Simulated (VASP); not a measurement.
Calculation: HSE06 screened hybrid, VASP's PBE PAW potentials (set 64) (plane waves; VASP 6.6.1).

A VASP calculation is set up with these files.

KPOINTS:
```
Automatic mesh
0
Gamma
1 1 1
0 0 0
```

INCAR:
```
# general
SYSTEM    =  In32HP32
PREC      =  Normal
ENCUT     =  400   # plane-wave cut-off (eV)
LREAL     =  Auto
LASPH     =  .TRUE.
ISYM      =  0
NELECT    =  258.0

# electronic loop
EDIFF     =  1E-5
NELM      =  50
NELMIN    =  4
ALGO      =  Normal
LMAXMIX   =  4

# smearing
ISMEAR    =  0   # Gaussian
SIGMA     =  0.05   # width (eV)

# functional
GGA       =  PE   # PBE
LHFCALC   =  .TRUE.
AEXX      =  0.25
HFSCREEN  =  0.2   # 1/Angstrom
PRECFOCK  =  Fast

# ions
ISIF      =  0

# output
LWAVE     =  .FALSE.
LCHARG    =  .FALSE.
```

POSCAR:
```
In32HP32
1
   11.9995217332     0.0000000000     0.0000000000
    0.0000000000    11.9995217332     0.0000000000
    0.0000000000     0.0000000000    11.9995217332
In P H
32 32 1
Direct
  0.5009433053   0.0009326149   0.0009366860
  0.7489436912   0.2490211140   0.0008640864
  0.7488492503   0.0010038198   0.2490345379
  0.0003234182   0.0000522273   0.0002121122
  0.2497627464   0.2496080989   0.9979590922
  0.5003509363   0.5004396426   0.9977654443
  0.7500871045   0.7500534518   0.0002767501
  0.2497695860   0.9978525336   0.2494662856
  0.4926333523   0.2574457454   0.2571035509
  0.7518114640   0.5002890786   0.2496202849
  0.5003660048   0.9979671649   0.5000354834
  0.7518088183   0.2496529540   0.5003015326
  0.7498642473   0.9998242821   0.7501438426
  0.0008253110   0.5009854925   0.0006988096
  0.2489340987   0.7487574629   0.0008933952
  0.9978414273   0.2495408608   0.2494736389
  0.2570092210   0.4923036075   0.2569585015
  0.5001403954   0.7516434526   0.2495881725
  0.0007663212   0.0007773010   0.5011099763
  0.2574914910   0.2571983179   0.4918349873
  0.4917430494   0.4920670607   0.4921811157
  0.7489374963   0.7487566433   0.5009806553
  0.2489817375   0.0008965015   0.7488901230
  0.5002744960   0.2496138993   0.7517526313
  0.7487520233   0.5010881970   0.7486195027
  0.0010343197   0.7489979513   0.2489667256
  0.9981950866   0.5002649919   0.5002469709
  0.2495459769   0.7518218343   0.5001139762
  0.0010770417   0.2488436241   0.7489164328
  0.2497089748   0.5001038636   0.7517283130
  0.5010399869   0.7489836028   0.7487974021
  0.0000791015   0.7495890688   0.7501184923
  0.6216067735   0.1283143031   0.1282263138
  0.8748093056   0.3749757066   0.1234699325
  0.8747835896   0.1235356950   0.3749935164
  0.1254651680   0.1253424089   0.1252267010
  0.3750341164   0.3750798428   0.1198487530
  0.6246448351   0.6246156114   0.1251512698
  0.8750842337   0.8751997455   0.1251892645
  0.3752019689   0.1199059799   0.3745471343
  0.6296970833   0.3750502801   0.3749195058
  0.8750849028   0.6262645185   0.3749055114
  0.6246660557   0.1251040815   0.6246201924
  0.8750175171   0.3749051996   0.6262511380
  0.8751509887   0.1249305270   0.8750628575
  0.1280700946   0.6215202525   0.1280611673
  0.3749701840   0.8746825897   0.1234242204
  0.1198838606   0.3747829445   0.3747291719
  0.3745914028   0.6296340798   0.3746604443
  0.6263668378   0.8746828818   0.3747855301
  0.1283259245   0.1281960890   0.6215117424
  0.3746104765   0.3745227618   0.6297395856
  0.6212041405   0.6214177542   0.6212515628
  0.8747889282   0.8745438303   0.6250692149
  0.3750122187   0.1234875827   0.8748270429
  0.6263883642   0.3749723478   0.8747013012
  0.8745668234   0.6247775010   0.8748052180
  0.1235046869   0.8750697445   0.3748779858
  0.1253095923   0.6246010460   0.6246383625
  0.3749655989   0.8749197666   0.6261263912
  0.1236003908   0.3748803274   0.8748372779
  0.3750037958   0.6263440370   0.8745806925
  0.6247536419   0.8747767817   0.8751540164
  0.1250743038   0.8748294411   0.8750426854
  0.3743047143   0.3744098790   0.3755917845
```

POTCAR, in this order: In P H (PBE.64 set). Program: vasp_gam. Read from the step before: WAVECAR.

What VASP printed:

OSZICAR:
```
       N       E                     dE             d eps       ncg     rms          rms(c)
DAV:   1    -0.314015004725E+03   -0.31402E+03   -0.15100E+01   324   0.714E+00    0.126E+01
DAV:   2    -0.314173683412E+03   -0.15868E+00   -0.74570E-01   390   0.137E+00    0.860E+00
DAV:   3    -0.314134541611E+03    0.39142E-01   -0.36318E-02   382   0.347E-01    0.504E+00
DAV:   4    -0.314118183975E+03    0.16358E-01   -0.16707E-02   352   0.196E-01    0.278E+00
DAV:   5    -0.314112795267E+03    0.53887E-02   -0.44636E-03   376   0.958E-02    0.149E+00
DAV:   6    -0.314110668801E+03    0.21265E-02   -0.91498E-04   368   0.479E-02    0.798E-01
DAV:   7    -0.314109872146E+03    0.79665E-03   -0.33637E-04   366   0.312E-02    0.414E-01
DAV:   8    -0.314109598504E+03    0.27364E-03   -0.12094E-04   360   0.189E-02    0.212E-01
DAV:   9    -0.314109506372E+03    0.92132E-04   -0.37065E-05   262   0.114E-02    0.109E-01
DAV:  10    -0.314109477615E+03    0.28757E-04   -0.18815E-05   230   0.871E-03    0.514E-02
DAV:  11    -0.314109470612E+03    0.70031E-05   -0.84333E-06   216   0.555E-03
   1 F= -.31410947E+03 E0= -.31410947E+03  d E =-.254770E-12
```

OUTCAR:
```
------------------------ aborting loop because EDIFF is reached ----------------------------------------
  volume of cell :     1727.79
      direct lattice vectors                 reciprocal lattice vectors
    11.999521733  0.000000000  0.000000000     0.083336655  0.000000000  0.000000000
     0.000000000 11.999521733  0.000000000     0.000000000  0.083336655  0.000000000
     0.000000000  0.000000000 11.999521733     0.000000000  0.000000000  0.083336655
 POSITION                                       TOTAL-FORCE (eV/Angst)
 -----------------------------------------------------------------------------------
      6.01108      0.01119      0.01124         0.001035      0.014020      0.016687
      8.98697      2.98813      0.01037        -0.011988     -0.010227      0.008847
      8.98583      0.01205      2.98830        -0.010205      0.006249     -0.016114
      0.00388      0.00063      0.00255         0.003700     -0.000659     -0.005760
      2.99703      2.99518     11.97503         0.016539      0.024448      0.006742
      6.00397      6.00504     11.97271        -0.022426     -0.027084      0.016169
      9.00069      9.00028      0.00332        -0.001125      0.000341      0.002641
      2.99712     11.97375      2.99348         0.018813      0.017450      0.027943
      5.91136      3.08923      3.08512        -0.080826      0.082068      0.084656
      9.02138      6.00323      2.99532        -0.008051     -0.019632      0.023723
      6.00415     11.97513      6.00019        -0.015790      0.009479     -0.016777
      9.02135      2.99572      6.00338        -0.013664      0.027253     -0.025640
      8.99801     11.99741      9.00137        -0.001742     -0.005213      0.002496
      0.00990      6.01159      0.00839         0.013152     -0.004341      0.015404
      2.98709      8.98473      0.01072         0.008800     -0.012742      0.010735
     11.97362      2.99437      2.99356         0.014467      0.022683      0.026003
      3.08399      5.90741      3.08338         0.077936     -0.079874      0.083220
      6.00145      9.01936      2.99494        -0.015958     -0.005987      0.020451
      0.00920      0.00933      6.01308         0.012915      0.013646      0.002818
      3.08977      3.08626      5.90178         0.085139      0.094546     -0.096241
      5.90068      5.90457      5.90594        -0.096440     -0.097321     -0.108317
      8.98689      8.98472      6.01153        -0.019711     -0.010190      0.003264
      2.98766      0.01076      8.98632        -0.002554      0.015760     -0.014483
      6.00305      2.99525      9.02067        -0.019787      0.020613     -0.007041
      8.98467      6.01282      8.98308        -0.012928     -0.000621     -0.013829
      0.01241      8.98762      2.98748         0.009200     -0.017198     -0.007879
     11.97786      6.00294      6.00272        -0.002435     -0.023311     -0.019220
      2.99443      9.02150      6.00113         0.028208     -0.007470     -0.020287
      0.01292      2.98600      8.98664         0.009629     -0.007564     -0.025100
      2.99639      6.00101      9.02038         0.011974     -0.015284     -0.008755
      6.01224      8.98745      8.98521         0.002023     -0.021720     -0.014798
      0.00095      8.99471      9.00106        -0.005302     -0.004922     -0.001101
      7.45898      1.53971      1.53865         0.050172     -0.048660     -0.051883
     10.49729      4.49953      1.48158         0.005982      0.002553      0.000712
     10.49698      1.48237      4.49974         0.009078     -0.001860      0.000710
      1.50552      1.50405      1.50266        -0.016699     -0.021930     -0.014687
      4.50023      4.50078      1.43813         0.001288     -0.005256     -0.028201
      7.49544      7.49509      1.50176         0.021597      0.018546     -0.017568
     10.50059     10.50198      1.50221         0.005454      0.001760     -0.004121
      4.50224      1.43881      4.49439        -0.002573     -0.029086     -0.001620
      7.55606      4.50042      4.49885         0.031388     -0.010078     -0.004451
     10.50060      7.51487      4.49869        -0.005142      0.006651     -0.003986
      7.49569      1.50119      7.49514         0.022447     -0.022118      0.017200
     10.49979      4.49868      7.51471         0.001078      0.003292      0.010368
     10.50139      1.49911     10.50034        -0.007589     -0.009545     -0.003263
      1.53678      7.45795      1.53667        -0.043448      0.052550     -0.043387
      4.49946     10.49577      1.48103        -0.001507      0.006983      0.003452
      1.43855      4.49722      4.49657        -0.030574      0.004067     -0.000816
      4.49492      7.55531      4.49575        -0.008855      0.032763     -0.007703
      7.51610     10.49578      4.49725        -0.001426      0.004343      0.003070
      1.53985      1.53829      7.45784        -0.046889     -0.045564      0.040705
      4.49515      4.49409      7.55657         0.004280      0.002896      0.035808
      7.45415      7.45672      7.45472         0.051738      0.048279      0.046207
     10.49705     10.49411      7.50053         0.004260      0.002036      0.015418
      4.49997      1.48179     10.49751        -0.001790      0.002643      0.004639
      7.51636      4.49949     10.49600        -0.004398     -0.002422      0.005568
     10.49438      7.49703     10.49724         0.002050      0.010564      0.006481
      1.48200     10.50042      4.49836         0.004852     -0.004189      0.001880
      1.50366      7.49491      7.49536        -0.020524      0.013082      0.019151
      4.49941     10.49862      7.51322        -0.002409      0.000988      0.009093
      1.48315      4.49838     10.49763        -0.001818      0.004787      0.009022
      4.49987      7.51583     10.49455        -0.007688      0.000583      0.015489
      7.49674     10.49690     10.50143         0.009855     -0.003297      0.000851
      1.50083     10.49753     10.50009        -0.007889     -0.001816     -0.005818
      4.49148      4.49274      4.50692         0.013100      0.009260     -0.008776
 -----------------------------------------------------------------------------------
    total drift:                                0.000841     -0.024183      0.031567
  FREE ENERGIE OF THE ION-ELECTRON SYSTEM (eV)
  ---------------------------------------------------
  free  energy   TOTEN  =      -314.1094706116 eV

  energy  without entropy=     -314.1094706116  energy(sigma->0) =     -314.10947061

  exchange ACFDT corr.  =         0.00000000  see jH, gK, PRB 81, 115126
```
(Selected blocks of OUTCAR.)

The cell is charged, with a uniform compensating background. The supercell is sampled at Γ alone, which is coarse: total energies, pressure and levels can be off, energies of defects by several tenths of an eV.

The cell is a supercell with a defect, built from InP (zinc blende): H_i, charge -1. The cell's shape comes from a PBE relaxation. The run is not spin-polarised, so no state with unpaired spins was tried.
